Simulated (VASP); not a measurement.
Computed with PBE GGA, VASP's PBE PAW potentials (set 64) (plane waves; VASP 6.6.1).

A VASP calculation is set up with these files.

KPOINTS:
```
Regular mesh
0
gamma
 7 7 7
```

**INCAR**
```
ISMEAR=0   # Gaussian
ENCUT=400
SYSTEM=InAs
ALGO=Normal   # blocked Davidson
SIGMA=0.05
LWAVE=.FALSE.
PREC=Accurate
LASPH=.TRUE.   # aspherical one-centre terms
GGA=PE
ISIF=2
LCHARG=.FALSE.
EDIFF=1E-6   # SCF stop (eV)
LREAL=.FALSE.   # projection in real space or not
NELM=100   # most electronic steps
LMAXMIX=4
```

POSCAR:
```
InAs
4.3707680
  0.0000000000   0.7071068517   0.7071068517
  0.7071068517   0.0000000000   0.7071068517
  0.7071068517   0.7071068517   0.0000000000
In As
1 1
Cartesian
  0.0000000000   0.0000000000   0.0000000000
  0.3535534259   0.3535534259   0.3535534259
```

POTCAR, in this order: In_d As (PBE.64 set). Program: vasp_std.

The resulting files:

File OUTCAR:
```
 ion  position               nearest neighbor table
   1  0.000  0.000  0.000-   2 2.68   2 2.68   2 2.68   2 2.68
   2  0.250  0.250  0.250-   1 2.68   1 2.68   1 2.68   1 2.68
  LATTYP: Found a face centered cubic cell.
 ALAT       =     6.1812000000
 Subroutine PRICEL returns:
 Original cell was already a primitive cell.
 Subroutine GETGRP returns: Found 24 space group operations
The static configuration has the point symmetry T_d .
The dynamic configuration has the point symmetry T_d .
 Subroutine INISYM returns: Found 24 space group operations
 Subroutine IBZKPT returns following result:
 Found     20 irreducible k-points:

 Following reciprocal coordinates:
            Coordinates               Weight
  0.000000  0.000000  0.000000      1.000000
  0.142857  0.000000  0.000000      8.000000
  0.285714  0.000000  0.000000      8.000000
  0.428571  0.000000  0.000000      8.000000
  0.142857  0.142857  0.000000      6.000000
  0.285714  0.142857  0.000000     24.000000
  0.428571  0.142857  0.000000     24.000000
 -0.428571  0.142857  0.000000     24.000000
 -0.285714  0.142857  0.000000     24.000000
 -0.142857  0.142857  0.000000     12.000000
  0.285714  0.285714  0.000000      6.000000
  0.428571  0.285714  0.000000     24.000000
 -0.428571  0.285714  0.000000     24.000000
 -0.285714  0.285714  0.000000     12.000000
  0.428571  0.428571  0.000000      6.000000
 -0.428571  0.428571  0.000000     12.000000
  0.428571  0.285714  0.142857     24.000000
 -0.428571  0.285714  0.142857     48.000000
 -0.428571  0.428571  0.142857     24.000000
 -0.285714  0.428571  0.142857     24.000000
   k-points           NKPTS =     20   k-points in BZ     NKDIM =     20   number of bands    NBANDS=     13
   number of dos      NEDOS =    301   number of ions     NIONS =      2
   total plane-waves  NPLWV =  27000
   dimension x,y,z NGX =    30 NGY =   30 NGZ =   30
   dimension x,y,z NGXF=    60 NGYF=   60 NGZF=   60
   ions per type =               1   1
   PREC   = accura    normal or accurate (medium, high low for compatibility)
   ISTART =      0    job   : 0-new  1-cont  2-samecut
   ICHARG =      2    charge: 1-file 2-atom 10-const
   ISPIN  =      1    spin polarized calculation?
   LNONCOLLINEAR =      F non collinear calculations
   LSORBIT =      F    spin-orbit coupling
   INIWAV =      1    electr: 0-lowe 1-rand  2-diag
   ENCUT  =  400.0 eV  29.40 Ry    5.42 a.u.   7.13  7.13  7.13*2*pi/ulx,y,z
   NELM   =    100;   NELMIN=  2; NELMDL= -5     # of ELM steps
   EDIFF  = 0.1E-05   stopping-criterion for ELM
   LREAL  =      F    real-space projection
   NLSPLINE    = F    spline interpolate recip. space projectors
   LMAXMIX     =    4 max onsite mixed and CHGCAR
   VOSKOWN=      0    Vosko Wilk Nusair interpolation
   EDIFFG = 0.1E-04   stopping-criterion for IOM
   NSW    =      0    number of steps for IOM
   NBLOCK =      1;   KBLOCK =      1    inner block; outer block
   IBRION =     -1    ionic relax: 0-MD 1-quasi-New 2-CG
   NFREE  =      0    steps in history (QN), initial steepest desc. (CG)
   ISIF   =      2    stress and relaxation
   ISYM   =      2    0-nonsym 1-usesym 2-fastsym
   TEIN   =    0.0    initial temperature
   TEBEG  =    0.0;   TEEND  =   0.0 temperature during run
   SMASS  =  -3.00    Nose mass-parameter (am)
   PSTRESS=    0.0 pullay stress
   NELECT =      18.0000    total number of electrons
   EFERMI =   0.00;   METHOD = LEGACY
   ISMEAR =     0;   SIGMA  =   0.05  broadening in eV -4-tet -1-fermi 0-gaus
   IALGO  =     38    algorithm
   LDIAG  =      T    sub-space diagonalisation (order eigenvalues)
   IMIX   =      4    mixing-type and parameters
     AMIX     =   0.40;   BMIX     =  1.00
     AMIX_MAG =   1.60;   BMIX_MAG =  1.00
...
```

**OSZICAR**
```
       N       E                     dE             d eps       ncg     rms          rms(c)
DAV:   1     0.104518076821E+03    0.10452E+03   -0.72552E+03   520   0.121E+03
DAV:   2    -0.559934994923E+00   -0.10508E+03   -0.10234E+03   535   0.286E+02
DAV:   3    -0.778642687035E+01   -0.72265E+01   -0.71860E+01   685   0.834E+01
DAV:   4    -0.796279853007E+01   -0.17637E+00   -0.17630E+00   611   0.155E+01
DAV:   5    -0.796936931360E+01   -0.65708E-02   -0.65706E-02   737   0.236E+00    0.409E+00
DAV:   6    -0.772944071421E+01    0.23993E+00   -0.44465E-01   767   0.118E+01    0.230E+00
DAV:   7    -0.771005747331E+01    0.19383E-01   -0.12835E-01   748   0.327E+00    0.691E-01
DAV:   8    -0.771122862222E+01   -0.11711E-02   -0.12171E-02   600   0.158E+00    0.178E-01
DAV:   9    -0.771191860985E+01   -0.68999E-03   -0.12551E-03   645   0.442E-01    0.110E-01
DAV:  10    -0.771203929516E+01   -0.12069E-03   -0.16769E-04   639   0.163E-01    0.716E-02
DAV:  11    -0.771208448994E+01   -0.45195E-04   -0.16118E-04   575   0.134E-01    0.576E-02
DAV:  12    -0.771208698114E+01   -0.24912E-05   -0.12053E-05   545   0.281E-02    0.142E-02
DAV:  13    -0.771208726470E+01   -0.28355E-06   -0.21287E-06   609   0.899E-03
   1 F= -.77120873E+01 E0= -.77119748E+01  d E =-.224872E-03
```

File OUTCAR:
```
------------------------ aborting loop because EDIFF is reached ----------------------------------------
  FORCE on cell =-STRESS in cart. coord.  units (eV):
  Direction    XX          YY          ZZ          XY          YZ          ZX
  --------------------------------------------------------------------------------------
  Total        0.0620536      0.0620536      0.0620536      0.0000000      0.0000000      0.0000000
  in kB        1.6839124      1.6839124      1.6839124      0.0000000      0.0000000      0.0000000
  external PRESSURE =       1.6839124 kB  Pullay stress =       0.0000000 kB
  volume of cell :       59.04
      direct lattice vectors                 reciprocal lattice vectors
     0.000000000  3.090600000  3.090600000    -0.161780884  0.161780884  0.161780884
     3.090600000  0.000000000  3.090600000     0.161780884 -0.161780884  0.161780884
     3.090600000  3.090600000  0.000000000     0.161780884  0.161780884 -0.161780884
  FREE ENERGIE OF THE ION-ELECTRON SYSTEM (eV)
  ---------------------------------------------------
  free  energy   TOTEN  =        -7.7120872647 eV

  energy  without entropy=       -7.7118623925  energy(sigma->0) =       -7.71197483
```
(Selected blocks of OUTCAR.)

The compound is InAs in the zinc blende structure. The cell was not relaxed at this level.
